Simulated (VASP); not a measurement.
Wanted: the native input for a VASP 6.6.1 run.

* Task: single point
* Functional: LAK
* Potentials or basis: VASP PAW PBE potentials, release 64 (Li_sv, Ti_sv)
* Cutoff: 520 eV
* k mesh: 12 × 12 × 6
* Occupations: methfessel-paxton, width 0.2 eV
* Spin: no spin polarisation
* Further INCAR settings: ALGO = Normal; EDIFF = 1e-07; NBANDS = 14

The structure of LiTi lies in POSCAR:

```
LiTi
1.0
    2.1423171939     -1.2714796631      0.0000000000
    2.1423171939      1.2714796631      0.0000000000
   -0.9527174915      0.0000000000      4.3007269751
Li Ti
1 1
Direct
    0.3281259500      0.3281259500      0.2456516200
    0.6718660600      0.6718660600      0.7543493500
```

The cell was built by a generator and needn't be a form met in nature.

The cell isn't the ideal one: volume scaled by 0.88.

One way to write it, as run:

INCAR

```
  ALGO = Normal
  EDIFF = 1E-7
  ENCUT = 520
  ISIF = 2
  ISMEAR = 1
  LASPH = T
  LCHARG = T
  LELF = T
  LMIXTAU = T
  LREAL = F
  LVHAR = T
  LWAVE = F
  METAGGA = LAK
  NBANDS = 14
  NELM = 60
  PREC = Accurate
  SIGMA = 0.2
```

KPOINTS

```
k-points
0
Gamma
  12 12 6
```

Potentials or basis: VASP PAW PBE potentials, release 64 (Li_sv, Ti_sv).

The run is started by

```bash
$ cat potpaw_PBE.64/Li_sv/POTCAR potpaw_PBE.64/Ti_sv/POTCAR > POTCAR
$ mpirun -np 1 vasp_std > vasp.out
```

Results of the run:

```
Largest force          : 0.358 eV/Å
Band gap on the k mesh : none (metal or under the smearing width)
```

Caveat: the PAW data sets were made with another functional, which shifts forces and pressure a little.

Wall time 14 min on 1 thread of Intel(R) Xeon(R) Platinum 8375C CPU @ 2.90GHz (Ice Lake) (shared host), peak memory 0.2 GiB.
